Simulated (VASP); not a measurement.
A 95-atom supercell of HfO$_{2}$ (fluorite) holds Hf vacancy in charge state +2. It is relaxed twice, once without spin polarisation (0 μB) and once spin-polarised with the total moment held at 2 μB. Other moments and open-shell states with zero total moment were not tried. These are PBE GGA, VASP's PBE PAW potentials (set 64) (plane waves; VASP) values and carry that method's errors. Run with PREC = Normal, LREAL = Auto, ISYM = 0, NELECT = 506.0, EDIFF = 1E-5, 400 eV cut-off, 1×1×1 Γ-centred mesh, Gaussian smearing of 0.050 eV, potentials Hf O.

The cell is charged, with a uniform compensating background. The supercell is sampled at Γ alone, which is coarse: total energies, pressure and levels can be off, energies of defects by several tenths of an eV.

Question: Which spin state lies lower, and by how much?

Answer: Of these two, the state with 0 μB lies lower, by 0.08 eV (energies extrapolated to zero smearing). That is less than the possible error from sampling at Γ alone, and PBE tends to spread holes on oxygen too widely, so the true order is not settled by these runs.

The cell is a supercell with a defect, built from HfO2 (fluorite, the high-temperature cubic form, which is unstable at 0 K; the monoclinic form is the stable one).
